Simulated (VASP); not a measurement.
# BiSBr (a cell with a defect) in VASP: a series of runs

One crystal, BiSBr (a cell with a defect), is run at these levels: PBE; tasks: single point.

Everything below comes from runs of VASP 6.6.1. Logs are shortened: lines on timing, memory, paths and dates and some standing lists are left out, and cuts for length are marked.

### 1 The crystal as given

The cell holds a defect, 12 atoms: a = 8.253 Å, b = 9.745 Å, c = 4.064 Å, α = 89.73°, β = 89.35°, γ = 89.98°.

The cell was built by a generator and needn't be a form met in nature.

### 2 Single point, PBE

INCAR

```
PREC = Accurate
ENCUT = 520
EDIFF = 1E-6
ISMEAR = -1
SIGMA = 0.1
LREAL = F
LASPH = T
NELM = 100
ALGO = Fast
ISIF = 2
LWAVE = F
LCHARG = T
GGA = PE
LELF = T
LVHAR = T
NBANDS = 68
```

KPOINTS

```
Automatic mesh
0
Gamma
  2 2 4
```

POSCAR

```
BiSBr
1.0
    8.2532780000      0.0015620000      0.0465130000
    0.0018900000      9.7450890000      0.0234830000
    0.0232570000      0.0097080000      4.0640290000
Bi S Br
4 4 4
Direct
    0.1392969902      0.1253922336      0.2567925311
    0.8512341772      0.8658260663      0.7117117893
    0.6327081879      0.3612704489      0.2901763570
    0.3734495959      0.6296079254      0.7549859157
    0.8225424105      0.0252500954      0.2732552196
    0.3342410940      0.4400913616      0.2196568426
    0.6663633937      0.5456059911      0.7300368610
    0.5242894109      0.1748236726      0.7351473974
    0.1998700756      0.9548652597      0.7503980268
    0.4875556028      0.8164001599      0.2714483094
    1.0034574998      0.6621467893      0.2336430149
    0.0132001435      0.3149497608      0.7522591636
```

Potentials or basis: VASP PAW PBE potentials, release 64 (Bi_d, S, Br).

The run is started by

```bash
> cat potpaw_PBE.64/Bi_d/POTCAR potpaw_PBE.64/S/POTCAR potpaw_PBE.64/Br/POTCAR > POTCAR
> mpirun -np 1 vasp_std > vasp.out
```

OUTCAR:

```text
PREC = Accurate
   ENCUT = 520
   EDIFF = 1E-6
   ISMEAR = -1
   LREAL = F
   LASPH = T
   NELM = 100
   ISIF = 2
   GGA = PE

 ion  position               nearest neighbor table
   1  0.139  0.125  0.257-   9 2.65   9 2.69   5 2.79  12 2.92  12 2.95   2 3.92
   2  0.851  0.866  0.712-   5 2.37   5 2.77   9 3.01  11 3.05  11 3.17   1 3.92
   3  0.633  0.361  0.290-   7 2.56   6 2.60   8 2.70   7 2.90   8 3.05   4 3.86
   4  0.373  0.630  0.755-   7 2.55   6 2.65  10 2.83   6 2.88  10 2.95   3 3.86
   5  0.823  0.025  0.273-   2 2.37   2 2.77   1 2.79
   6  0.334  0.440  0.220-   3 2.60   4 2.65   4 2.88
   7  0.666  0.546  0.730-   4 2.55   3 2.56   3 2.90
   8  0.524  0.175  0.735-   3 2.70   3 3.05
   9  0.200  0.955  0.750-   1 2.65   1 2.69   2 3.01
  10  0.488  0.816  0.271-   4 2.83   4 2.95
  11  0.003  0.662  0.234-   2 3.05   2 3.17
  12  0.013  0.315  0.752-   1 2.92   1 2.95

  LATTYP: Found a triclinic cell.
 ALAT       =     4.0641071401
 B/A-ratio  =     2.0308050278
 C/A-ratio  =     2.3978495500
 COS(alpha) =     0.0003967750
 COS(beta)  =     0.0047994926
 COS(gamma) =     0.0113583994

  Lattice vectors:

 A1 = (   0.0232570000,   0.0097080000,   4.0640290000)
 A2 = (   8.2532780000,   0.0015620000,   0.0465130000)
 A3 = (   0.0018900000,   9.7450890000,   0.0234830000)

Analysis of symmetry for initial positions (statically):
=====================================================================
 Subroutine PRICEL returns:
 Original cell was already a primitive cell.

 Routine SETGRP: Setting up the symmetry group for a
 triclinic supercell.

 Subroutine GETGRP returns: Found  1 space group operations
 (whereof  1 operations were pure point group operations)
 out of a pool of  2 trial point group operations.

The static configuration has the point symmetry C_1 .

Analysis of symmetry for dynamics (positions and initial velocities):
=====================================================================
 Subroutine PRICEL returns:
 Original cell was already a primitive cell.

 Routine SETGRP: Setting up the symmetry group for a
 triclinic supercell.

 Subroutine GETGRP returns: Found  1 space group operations
 (whereof  1 operations were pure point group operations)
 out of a pool of  2 trial point group operations.
[... 108 lines left out ...]
   EDIFF  = 0.1E-05   stopping-criterion for ELM
[... 8 lines left out ...]
   TEBEG  =    0.0;   TEEND  =   0.0 temperature during run
   PSTRESS=    0.0 pullay stress
   NELECT =     112.0000    total number of electrons
   NUPDOWN=      -1.0000    fix difference up-down
   EMIN   =  10.00;   EMAX   =-10.00  energy-range for DOS
   EFERMI =   0.00;   METHOD = LEGACY
   ISMEAR =    -1;   SIGMA  =   0.10  broadening in eV -4-tet -1-fermi 0-gaus
   EFERMI_NEDOS =   21; number of points for ismear=-14 and -15
   IALGO  =     68    algorithm
   IMIX   =      4    mixing-type and parameters
     AMIX     =   0.40;   BMIX     =  1.00
     AMIX_MAG =   1.60;   BMIX_MAG =  1.00
  volume/ion in A,a.u.               =      27.24       183.81
  Fermi-wavevector in a.u.,A,eV,Ry     =   1.145592  2.164855 17.856029  1.312381
  Thomas-Fermi vector in A             =   2.282280
   LORBIT       =      0    0 simple, 1 ext, 2 COOP (PROOUT), +10 PAW based schemes
   GGA     = PE    functional components
   LHFCALC =     F    Hartree Fock is set to
   AEXX    =    0.0000 exact exchange contribution
   IVDW    =     0    specifies the selected vdW correction
   LEPSILON=     F    determine dielectric tensor
   LRPA    =     F    only Hartree local field effects (RPA)
 non-spin polarized calculation
 RMM-DIIS sequential band-by-band and
  energy-cutoff  :      520.00
  volume of cell :      326.85
 maximum number of plane-waves:      8828
 NGX is ok and might be reduce to    64
   NGX = 31   NGY = 37   NGZ = 15

 number of electron     111.9999992 magnetization

 Free energy of the ion-electron system (eV)
  ---------------------------------------------------
  ext. energy  EPLUGINS =         0.00000000
  ---------------------------------------------------
  free energy    TOTEN  =       -41.91748631 eV

  energy without entropy =      -41.88542190  energy(sigma->0) =      -41.90145411

 E-fermi :   4.8148     XC(G=0):  -9.3270

 val. band max:        4.4776881633   @ k =   0.0000   0.5000   0.0000
 cond. band min:       5.0540409290   @ k =   0.5000   0.0000   0.2500
 fundamental gap:      0.5763527657
 Fermi energy:         4.8148074792

 k-point     1 :       0.0000    0.0000    0.0000
  band No.  band energies     occupation
      1     -19.4902      2.00000
      2     -19.4738      2.00000
      3     -19.3858      2.00000
      4     -19.3741      2.00000
      5     -19.3657      2.00000
      6     -19.1157      2.00000
[... 841 lines left out ...]
     67       9.2252      0.00000
     68       9.3292      0.00000

------------------------ aborting loop because EDIFF is reached ----------------------------------------

  FORCE on cell =-STRESS in cart. coord.  units (eV):
  Direction    XX          YY          ZZ          XY          YZ          ZX
  --------------------------------------------------------------------------------------
  -------------------------------------------------------------------------------------
  Total        2.5197768     13.0267192     15.5002703     -1.8084936     -4.6319577     -0.5506149
  in kB       12.3515111     63.8547298     75.9796507     -8.8649235    -22.7050576     -2.6990191
  external PRESSURE =      50.7286305 kB  Pullay stress =       0.0000000 kB

 VOLUME and BASIS-vectors are now :
 -----------------------------------------------------------------------------
  energy-cutoff  :      520.00
  volume of cell :      326.85
      direct lattice vectors                 reciprocal lattice vectors
     8.253278000  0.001562000  0.046513000     0.121167890 -0.000021829 -0.000693349
     0.001890000  9.745089000  0.023483000    -0.000018040  0.102616383 -0.000245023
     0.023257000  0.009708000  4.064029000    -0.001386668 -0.000592694  0.246070587

 POSITION                                       TOTAL-FORCE (eV/Angst)
 -----------------------------------------------------------------------------------
      1.15587      1.22467      1.05304        -0.090412      2.869658     -0.147492
      7.04366      8.44579      2.95234        -0.420868     -2.638311      1.521940
      5.22935      3.52442      1.21720        -0.274949     -1.763481     -0.643661
      3.10093      6.14350      3.10044        -0.548764     -1.120266     -0.137836
      6.79507      0.25000      1.14937         0.492903      2.307411     -1.875087
      2.76452      4.29138      0.91857        -0.038898     -0.080573      0.765629
      5.51769      5.32511      3.01070         0.278949      1.334441      0.633095
      4.34453      1.71163      3.01615        -0.316612      0.155384      0.064172
      1.66884      9.31284      3.08136         0.278638     -2.007052      0.236252
      4.03179      7.95929      1.14502         0.651459      0.818384     -0.640621
      0.03522      6.45495      0.96524         0.173897      0.307715      0.253716
      0.12704      3.07654      3.06521        -0.185345     -0.183310     -0.030107
 -----------------------------------------------------------------------------------
    total drift:                               -0.001299     -0.000313      0.000181

  FREE ENERGIE OF THE ION-ELECTRON SYSTEM (eV)
  ---------------------------------------------------
  free  energy   TOTEN  =       -41.9174863123 eV

  energy  without entropy=      -41.8854219029  energy(sigma->0) =      -41.90145411
```

OSZICAR:

```text
N       E                     dE             d eps       ncg     rms          rms(c)
DAV:   1     0.125205190603E+04    0.12521E+04   -0.51717E+04  1632   0.169E+03
DAV:   2     0.149165901204E+03   -0.11029E+04   -0.10667E+04  1760   0.438E+02
DAV:   3    -0.335096608853E+02   -0.18268E+03   -0.17348E+03  1984   0.194E+02
DAV:   4    -0.452986497166E+02   -0.11789E+02   -0.11567E+02  1856   0.498E+01
DAV:   5    -0.458542745554E+02   -0.55562E+00   -0.55287E+00  2096   0.110E+01    0.136E+01
RMM:   6    -0.419658373099E+02    0.38884E+01   -0.56958E+00  1998   0.695E+00    0.966E+00
RMM:   7    -0.419606488021E+02    0.51885E-02   -0.26197E+00  2258   0.435E+00    0.569E+00
RMM:   8    -0.420065163019E+02   -0.45867E-01   -0.53624E-01  2087   0.302E+00    0.129E+00
RMM:   9    -0.419178267654E+02    0.88690E-01   -0.19639E-01  2156   0.179E+00    0.498E-01
RMM:  10    -0.419169985606E+02    0.82820E-03   -0.38190E-02  2681   0.878E-01    0.299E-01
RMM:  11    -0.419172868788E+02   -0.28832E-03   -0.48395E-03  2385   0.262E-01    0.113E-01
RMM:  12    -0.419174586161E+02   -0.17174E-03   -0.11198E-03  2782   0.136E-01    0.587E-02
RMM:  13    -0.419174810357E+02   -0.22420E-04   -0.18755E-04  2695   0.504E-02    0.192E-02
RMM:  14    -0.419174856602E+02   -0.46245E-05   -0.33887E-05  2230   0.245E-02    0.116E-02
RMM:  15    -0.419174862064E+02   -0.54623E-06   -0.10872E-05  2209   0.121E-02    0.371E-03
RMM:  16    -0.419174863123E+02   -0.10583E-06   -0.14035E-06  1194   0.627E-03
   1 F= -.41917486E+02 E0= -.41901454E+02  d E =-.320644E-01
```

stdout:

```text
POSCAR found type information on POSCAR BiS Br
 POSCAR found :  3 types and      12 ions
 scaLAPACK will be used
 LDA part: xc-table for (Slater+PW92), standard interpolation
 POSCAR, INCAR and KPOINTS ok, starting setup
 FFT: planning ... GRIDC
 FFT: planning ... GRID_SOFT
 FFT: planning ... GRID
 WAVECAR not read
 entering main loop
```

Wall time 3.7 min (1 thread of Intel Xeon 6975P-C (Granite Rapids), shared host); peak memory 0.47 GiB.

What came out:

```
Free energy            : -41.9175 eV
Pressure               : 5.1 GPa
Largest force          : 3.075 eV/Å
Band gap on the k mesh : 0.58 eV, indirect (least direct gap 0.67 eV)
```

Forces on the atoms (eV/Å):
```
Bi  -0.090  2.870 -0.147
Bi  -0.421 -2.638  1.522
Bi  -0.275 -1.763 -0.644
Bi  -0.549 -1.120 -0.138
S    0.493  2.307 -1.875
S   -0.039 -0.081  0.766
S    0.279  1.334  0.633
S   -0.317  0.155  0.064
Br   0.279 -2.007  0.236
Br   0.651  0.818 -0.641
Br   0.174  0.308  0.254
Br  -0.185 -0.183 -0.030
```

Caveat: spin-orbit coupling is left out, which as a rule narrows the gap of such compounds by several tenths of an eV.

(Part 1 of 2 ends here.)
